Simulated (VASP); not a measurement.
Given:

```xyz
4
Lattice="3.2298 0.0000 0.0000 -1.6149 2.7971 0.0000 0.0000 0.0000 25.4558" Properties=species:S:1:pos:R:3 pbc="T T T"
Zr     1.6149     0.9324    11.4325
Zr     0.0000     1.8647     8.8416
Zr     1.6149     0.9324    16.6142
Zr     0.0000     1.8647    14.0233
```

All values below come from PBE GGA, VASP's PBE PAW potentials (set 64) (plane waves; VASP 6.6.1). Run with PREC = Normal, EDIFF = 1E-5, 400 eV cut-off, 10×10×1 Γ-centred mesh, first-order Methfessel-Paxton smearing of 0.10 eV, potentials Zr_sv.

Q: The ions are relaxed. Which structure does the run end with?

A: 
```xyz
4
Lattice="3.2298 0.0000 0.0000 -1.6149 2.7971 0.0000 0.0000 0.0000 25.4558" Properties=species:S:1:pos:R:3 pbc="T T T"
Zr     1.6149     0.9324    11.3858
Zr     0.0000     1.8647     8.9670
Zr     1.6149     0.9324    16.4888
Zr     0.0000     1.8647    14.0701
```

Q: How much energy does the relaxation gain?

A: The energy (σ→0) changes by -26.8 meV/atom, in 10 ionic steps.

```csv
step,E(σ→0) (eV),max force (eV/Å),pressure (GPa),volume (Å³)
1,-32.1410,0.664,-1.64,229.97
2,-32.1981,0.397,-1.41,229.97
3,-32.2365,0.147,-0.88,229.97
4,-32.2369,0.116,-0.81,229.97
5,-32.2397,0.094,-0.74,229.97
6,-32.2457,0.078,-0.53,229.97
7,-32.2459,0.100,-0.08,229.97
8,-32.2478,0.061,-0.33,229.97
9,-32.2482,0.032,-0.39,229.97
10,-32.2483,0.002,-0.37,229.97
```

The cell is a thin slab with vacuum, built from Zr (hcp): (001) face.
